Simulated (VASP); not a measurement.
Calculation: r2SCAN+rVV10, VASP's PBE PAW potentials (set 64) (plane waves; VASP).

VASP ran on this input.

File KPOINTS:
```
Automatic mesh
0
Gamma
9 9 2
0 0 0
```

File KPOINTS_OPT:
```
k-points along high-symmetry lines
6
Line-mode
Reciprocal
  0.000000   0.000000   0.000000 ! GAMMA
  0.000000   0.500000   0.000000 ! M

  0.000000   0.500000   0.000000 ! M
 -0.333333   0.666667   0.000000 ! K

 -0.333333   0.666667   0.000000 ! K
  0.000000   0.000000   0.000000 ! GAMMA

  0.000000   0.000000   0.000000 ! GAMMA
  0.000000   0.000000   0.500000 ! A

  0.000000   0.000000   0.500000 ! A
  0.000000   0.500000   0.500000 ! L

  0.000000   0.500000   0.500000 ! L
 -0.333333   0.666667   0.500000 ! H

 -0.333333   0.666667   0.500000 ! H
  0.000000   0.000000   0.500000 ! A

  0.000000   0.500000   0.500000 ! L
  0.000000   0.500000   0.000000 ! M

 -0.333333   0.666667   0.500000 ! H
 -0.333333   0.666667   0.000000 ! K
```

POSCAR:
```
MoS2
1
    1.5869692429    -2.7487110792     0.0000000000
    1.5869692429     2.7487110792     0.0000000000
    0.0000000000     0.0000000000    12.4224638329
Mo S
2 4
Direct
  0.3333330000   0.6666670000   0.2500000000
  0.6666670000   0.3333330000   0.7500000000
  0.3333330000   0.6666670000   0.8752950063
  0.6666670000   0.3333330000   0.3752950063
  0.6666670000   0.3333330000   0.1247049937
  0.3333330000   0.6666670000   0.6247049937
```

**INCAR**
```
SYSTEM = MoS2
PREC = Accurate
ENCUT = 520
EDIFF = 1E-7
NELM = 100
ALGO = Normal
LREAL = .FALSE.
LASPH = .TRUE.
ISMEAR = -5
METAGGA = R2SCAN
LUSE_VDW = .TRUE.
BPARAM = 11.95
CPARAM = 0.0093
LMIXTAU = .TRUE.
LMAXMIX = 4
LWAVE = .FALSE.
LCHARG = .FALSE.
LORBIT = 11
NEDOS = 601
ISIF = 2
LEFG = .TRUE.
```

POTCAR, in this order: Mo_sv S (PBE.64 set). Program: vasp_std.

Output

OUTCAR:
```
 ion  position               nearest neighbor table
   1  0.333  0.667  0.250-   4 2.40   5 2.40   4 2.40   5 2.40   4 2.40   5 2.40
   2  0.667  0.333  0.750-   3 2.40   6 2.40   3 2.40   6 2.40   3 2.40   6 2.40
   3  0.333  0.667  0.875-   2 2.40   2 2.40   2 2.40
   4  0.667  0.333  0.375-   1 2.40   1 2.40   1 2.40
   5  0.667  0.333  0.125-   1 2.40   1 2.40   1 2.40
   6  0.333  0.667  0.625-   2 2.40   2 2.40   2 2.40
  LATTYP: Found a hexagonal cell.
 ALAT       =     3.1739382437
 C/A-ratio  =     3.9138958855
 Subroutine PRICEL returns:
 Original cell was already a primitive cell.
 Subroutine GETGRP returns: Found 24 space group operations
The static configuration has the point symmetry D_3d.
 The point group associated with its full space group is D_6h.
The dynamic configuration has the point symmetry D_3d.
 Subroutine INISYM returns: Found 24 space group operations
 Subroutine IBZKPT returns following result:
 Found     24 irreducible k-points:

 Following reciprocal coordinates:
            Coordinates               Weight
  0.000000  0.000000  0.000000      1.000000
  0.111111 -0.000000  0.000000      6.000000
  0.222222  0.000000  0.000000      6.000000
  0.333333  0.000000  0.000000      6.000000
  0.444444  0.000000  0.000000      6.000000
  0.111111  0.111111  0.000000      6.000000
  0.222222  0.111111  0.000000     12.000000
  0.333333  0.111111  0.000000     12.000000
  0.444444  0.111111  0.000000      6.000000
  0.222222  0.222222  0.000000      6.000000
  0.333333  0.222222  0.000000     12.000000
  0.333333  0.333333  0.000000      2.000000
  0.000000  0.000000  0.500000      1.000000
  0.111111 -0.000000  0.500000      6.000000
  0.222222  0.000000  0.500000      6.000000
  0.333333  0.000000  0.500000      6.000000
  0.444444  0.000000  0.500000      6.000000
  0.111111  0.111111  0.500000      6.000000
  0.222222  0.111111  0.500000     12.000000
  0.333333  0.111111  0.500000     12.000000
  0.444444  0.111111  0.500000      6.000000
  0.222222  0.222222  0.500000      6.000000
  0.333333  0.222222  0.500000     12.000000
  0.333333  0.333333  0.500000      2.000000
   k-points           NKPTS =     24   k-points in BZ     NKDIM =     24   number of bands    NBANDS=     31
   number of dos      NEDOS =    601   number of ions     NIONS =      6
   total plane-waves  NPLWV =  55296
   dimension x,y,z NGX =    24 NGY =   24 NGZ =   96
   dimension x,y,z NGXF=    48 NGYF=   48 NGZF=  192
   ions per type =               2   4
   PREC   = accura    normal or accurate (medium, high low for compatibility)
   ISTART =      0    job   : 0-new  1-cont  2-samecut
   ICHARG =      2    charge: 1-file 2-atom 10-const
   ISPIN  =      1    spin polarized calculation?
   LNONCOLLINEAR =      F non collinear calculations
   LSORBIT =      F    spin-orbit coupling
   INIWAV =      1    electr: 0-lowe 1-rand  2-diag
   ENCUT  =  520.0 eV  38.22 Ry    6.18 a.u.   5.90  5.90 23.10*2*pi/ulx,y,z
   NELM   =    100;   NELMIN=  2; NELMDL= -5     # of ELM steps
   EDIFF  = 0.1E-06   stopping-criterion for ELM
   LREAL  =      F    real-space projection
   NLSPLINE    = F    spline interpolate recip. space projectors
   LMAXMIX     =    4 max onsite mixed and CHGCAR
   VOSKOWN=      0    Vosko Wilk Nusair interpolation
   EDIFFG = 0.1E-05   stopping-criterion for IOM
   NSW    =      0    number of steps for IOM
   NBLOCK =      1;   KBLOCK =      1    inner block; outer block
   IBRION =     -1    ionic relax: 0-MD 1-quasi-New 2-CG
   NFREE  =      0    steps in history (QN), initial steepest desc. (CG)
   ISIF   =      2    stress and relaxation
   ISYM   =      2    0-nonsym 1-usesym 2-fastsym
   TEIN   =    0.0    initial temperature
   TEBEG  =    0.0;   TEEND  =   0.0 temperature during run
...
```

### OSZICAR
```
       N       E                     dE             d eps       ncg     rms          rms(c)
DAV:   1     0.406022134912E+03    0.40602E+03   -0.30677E+04  1672   0.164E+03
DAV:   2    -0.820796946058E+02   -0.48810E+03   -0.47880E+03  1845   0.411E+02
DAV:   3    -0.107897202262E+03   -0.25818E+02   -0.25641E+02  1954   0.823E+01
DAV:   4    -0.108451376248E+03   -0.55417E+00   -0.55294E+00  1815   0.121E+01
DAV:   5    -0.108467986067E+03   -0.16610E-01   -0.16603E-01  1942   0.188E+00    0.388E+01
DAV:   6    -0.980630995892E+02    0.10405E+02   -0.23362E+01  1672   0.325E+01    0.135E+01
DAV:   7    -0.931536524922E+02    0.49094E+01   -0.68596E+00  1689   0.138E+01    0.672E+00
DAV:   8    -0.911876343596E+02    0.19660E+01   -0.20000E+00  1916   0.836E+00    0.408E+00
DAV:   9    -0.896769503765E+02    0.15107E+01   -0.26436E-01  1740   0.367E+00    0.165E+00
DAV:  10    -0.889494148274E+02    0.72754E+00   -0.31984E-01  1873   0.399E+00    0.559E-01
DAV:  11    -0.889499271522E+02   -0.51232E-03   -0.75793E-03  1828   0.482E-01    0.653E-01
DAV:  12    -0.887069387829E+02    0.24299E+00   -0.19025E-02  1656   0.911E-01    0.691E-01
DAV:  13    -0.885823589544E+02    0.12458E+00   -0.31038E-02  1572   0.135E+00    0.529E-01
DAV:  14    -0.886379701041E+02   -0.55611E-01   -0.13652E-02  1859   0.849E-01    0.742E-01
DAV:  15    -0.887016186332E+02   -0.63649E-01   -0.12404E-01  1816   0.243E+00    0.520E+00
DAV:  16    -0.886961862311E+02    0.54324E-02   -0.41134E-02  1817   0.135E+00    0.231E+00
DAV:  17    -0.889803099715E+02   -0.28412E+00   -0.16098E-01  1612   0.256E+00    0.121E+00
DAV:  18    -0.891088316685E+02   -0.12852E+00   -0.61830E-02  1883   0.167E+00    0.319E+00
DAV:  19    -0.891247792295E+02   -0.15948E-01   -0.12397E-02  1670   0.820E-01    0.341E+00
DAV:  20    -0.891237116923E+02    0.10675E-02   -0.31333E-03  1705   0.469E-01    0.372E+00
DAV:  21    -0.891268209740E+02   -0.31093E-02   -0.19976E-03  1991   0.245E-01    0.425E+00
DAV:  22    -0.891273283475E+02   -0.50737E-03   -0.11994E-03  1901   0.196E-01    0.412E+00
DAV:  23    -0.891273229040E+02    0.54435E-05   -0.59394E-05  1820   0.417E-02    0.412E+00
DAV:  24    -0.891274566646E+02   -0.13376E-03   -0.19334E-04  1580   0.932E-02    0.412E+00
DAV:  25    -0.891270670065E+02    0.38966E-03   -0.50056E-04  1551   0.168E-01    0.394E+00
DAV:  26    -0.891251298689E+02    0.19371E-02   -0.52486E-04  1834   0.152E-01    0.370E+00
DAV:  27    -0.891252952913E+02   -0.16542E-03   -0.21898E-04  1781   0.982E-02    0.368E+00
DAV:  28    -0.891254317134E+02   -0.13642E-03   -0.27404E-05  1628   0.378E-02    0.369E+00
DAV:  29    -0.891241137015E+02    0.13180E-02   -0.28377E-04  1530   0.127E-01    0.357E+00
DAV:  30    -0.891169336353E+02    0.71801E-02   -0.49081E-03  1692   0.422E-01    0.283E+00
DAV:  31    -0.891165002247E+02    0.43341E-03   -0.30310E-04  1932   0.930E-02    0.276E+00
DAV:  32    -0.891119707619E+02    0.45295E-02   -0.27484E-03  1572   0.259E-01    0.206E+00
DAV:  33    -0.891046004845E+02    0.73703E-02   -0.15922E-02  1525   0.544E-01    0.603E-01
DAV:  34    -0.891037055353E+02    0.89495E-03   -0.32978E-03  1781   0.296E-01    0.177E-01
DAV:  35    -0.891036509706E+02    0.54565E-04   -0.38350E-04  1755   0.107E-01    0.121E-01
DAV:  36    -0.891038463070E+02   -0.19534E-03   -0.28835E-04  1593   0.996E-02    0.476E-02
DAV:  37    -0.891038739755E+02   -0.27668E-04   -0.65446E-05  1708   0.587E-02    0.302E-02
DAV:  38    -0.891038928975E+02   -0.18922E-04   -0.29281E-05  1600   0.471E-02    0.282E-02
DAV:  39    -0.891038933015E+02   -0.40392E-06   -0.55790E-05  1803   0.411E-02    0.174E-02
DAV:  40    -0.891038954994E+02   -0.21979E-05   -0.11973E-05  1563   0.169E-02    0.102E-02
DAV:  41    -0.891038967395E+02   -0.12401E-05   -0.29692E-06  1649   0.125E-02    0.402E-03
DAV:  42    -0.891038991882E+02   -0.24487E-05   -0.61002E-07  1555   0.669E-03    0.296E-03
DAV:  43    -0.891038992530E+02   -0.64812E-07   -0.14503E-07  1125   0.313E-03
   1 F= -.89103899E+02 E0= -.89103899E+02  d E =0.000000E+00
       N       E                     dE             ncg
       N       E                     dE             ncg
       N       E                     dE             ncg
```

File OUTCAR:
```
------------------------ aborting loop because EDIFF is reached ----------------------------------------
  FORCE on cell =-STRESS in cart. coord.  units (eV):
  Direction    XX          YY          ZZ          XY          YZ          ZX
  --------------------------------------------------------------------------------------
  Total        0.0508148      0.0508148     -0.0283848      0.0000000     -0.0000000      0.0000000
  in kB        0.7512173      0.7512171     -0.4196241      0.0000000     -0.0000000      0.0000000
  external PRESSURE =       0.3609368 kB  Pullay stress =       0.0000000 kB
  volume of cell :      108.38
      direct lattice vectors                 reciprocal lattice vectors
     1.586969243 -2.748711079  0.000000000     0.315065968 -0.181903440  0.000000000
     1.586969243  2.748711079  0.000000000     0.315065968  0.181903440  0.000000000
     0.000000000  0.000000000 12.422463833     0.000000000  0.000000000  0.080499329
 POSITION                                       TOTAL-FORCE (eV/Angst)
 -----------------------------------------------------------------------------------
      1.58697      0.91624      3.10562         0.000000     -0.000000      0.000000
      1.58697     -0.91624      9.31685         0.000000      0.000000      0.000000
      1.58697      0.91624     10.87332        -0.000000     -0.000000     -0.006631
      1.58697     -0.91624      4.66209         0.000000     -0.000000     -0.006631
      1.58697     -0.91624      1.54914         0.000000     -0.000000      0.006631
      1.58697      0.91624      7.76038        -0.000000     -0.000000      0.006631
 -----------------------------------------------------------------------------------
    total drift:                               -0.000000      0.001599     -0.000028
  FREE ENERGIE OF THE ION-ELECTRON SYSTEM (eV)
  ---------------------------------------------------
  free  energy   TOTEN  =       -89.1038992530 eV

  energy  without entropy=      -89.1038992530  energy(sigma->0) =      -89.10389925

 total charge

# of ion       s       p       d       tot
------------------------------------------
    1        2.285   6.222   3.910  12.416
    2        2.285   6.222   3.910  12.416
    3        1.355   2.362   0.000   3.717
    4        1.355   2.362   0.000   3.717
    5        1.355   2.362   0.000   3.717
    6        1.355   2.362   0.000   3.717
--------------------------------------------------
tot          9.989  21.893   7.819  39.701

 Electric field gradients after diagonalization (V/A^2)
 (convention: |V_zz| > |V_xx| > |V_yy|)
----------------------------------------------------------------------
 ion       V_xx      V_yy      V_zz     asymmetry (V_yy - V_xx)/ V_zz
----------------------------------------------------------------------
   1      40.119    40.114   -80.232       0.000
   2      40.119    40.114   -80.232       0.000
   3      27.095    27.094   -54.190       0.000
   4      27.095    27.094   -54.190       0.000
   5      27.095    27.094   -54.190       0.000
   6      27.095    27.094   -54.190       0.000
```
(Selected blocks of OUTCAR.)

### OUTCAR
```
 val. band max:        7.2339117553   @ k =   0.0000   0.0000   0.0000

 cond. band min:       8.3218125440   @ k =   0.3333   0.3333   0.0000


 Fermi energy:         7.3108325884

 k-point     1 :       0.0000    0.0000    0.0000
  band No.  band energies     occupation
      1     -56.2521      2.00000
      2     -56.2521      2.00000
      3     -29.6732      2.00000
      4     -29.6731      2.00000
      5     -29.4509      2.00000
      6     -29.4509      2.00000
      7     -29.4509      2.00000
      8     -29.4509      2.00000
      9      -8.4163      2.00000
     10      -8.1723      2.00000
     11      -7.1053      2.00000
     12      -6.6984      2.00000
     13       0.1040      2.00000
     14       1.1012      2.00000
     15       3.6470      2.00000
     16       3.7382      2.00000
     17       3.7382      2.00000
     18       3.7507      2.00000
     19       3.7507      2.00000
     20       4.8811      2.00000
     21       4.8812      2.00000
     22       4.9236      2.00000
     23       4.9237      2.00000
     24       5.8754      2.00000
     25       6.1039      2.00000
     26       7.2339      2.00000
     27       9.4767      0.00000
     28       9.4768      0.00000
     29       9.5011      0.00000
     30       9.5012      0.00000
     31       9.6578      0.00000

 k-point     2 :       0.1111   -0.0000    0.0000
  band No.  band energies     occupation
      1     -56.2471      2.00000
      2     -56.2471      2.00000
      3     -29.6632      2.00000
      4     -29.6632      2.00000
      5     -29.5004      2.00000
      6     -29.5004      2.00000
      7     -29.4621      2.00000
      8     -29.4621      2.00000
      9      -8.2242      2.00000
     10      -7.9829      2.00000
     11      -7.0186      2.00000
     12      -6.6335      2.00000
     13       0.3194      2.00000
     14       1.3084      2.00000
     15       3.2596      2.00000
     16       3.3338      2.00000
     17       3.3615      2.00000
...
```

The band edges printed above are those of the 9×9×2 mesh, which puts the conduction band minimum at K. Along the path it lies lower, between K and Γ, at 8.305 eV. The path is coarsely sampled too, so an indirect gap can still come out somewhat too large.

The compound is MoS2 in the 2H layered structure. It was relaxed first.
